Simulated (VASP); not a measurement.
Level of theory: PBE GGA, VASP's PBE PAW potentials (set 64) (plane waves; VASP).

A VASP calculation is set up with these files.

**KPOINTS**
```
Automatic mesh
0
Gamma
8 8 8
0 0 0
```

POSCAR:
```
CaF2
1.0
 -0.0206880018   2.7584002356   2.7584002356
  2.7377122339   0.0000000000   2.7377122339
  2.7584002356   2.7584002356  -0.0206880018
Ca F
1 2
direct
  0.0000000000   0.0000000000   1.0000000000
  0.2500000000   0.2500000000   0.2500000000
  0.7500000000   0.7500000000   0.7500000000
```

### INCAR
```
! general
SYSTEM  =  CaF2
PREC    =  Accurate
ENCUT   =  600
LREAL   =  .FALSE.
LASPH   =  .TRUE.

! electronic loop
EDIFF   =  1E-7
NELM    =  100
ALGO    =  Normal

! smearing
ISMEAR  =  0
SIGMA   =  0.05

! functional
GGA     =  PE

! ions
IBRION  =  2
NSW     =  30
ISIF    =  2
EDIFFG  =  -0.01

! output
LWAVE   =  .FALSE.
LCHARG  =  .FALSE.
```

POTCAR, in this order: Ca_sv F (PBE.64 set). Program: vasp_std.

Q: What will the output report for the number of irreducible k-points (NKPTS), number of bands (NBANDS), largest plane-wave count, number of space-group operations, FFT grid (NGX, NGY, NGZ)?

A: 
```
Quantity                                       Value
--------------------------------------  ------------
number of irreducible k-points (NKPTS)            95
number of bands (NBANDS)                          16
largest plane-wave count                        1413
number of space-group operations                   8
FFT grid (NGX, NGY, NGZ)                32 × 32 × 32
```

The compound is CaF2 in the fluorite structure. This cell was strained or had an atom moved on purpose. Symmetry was kept, so distortions that lower it aren't found.
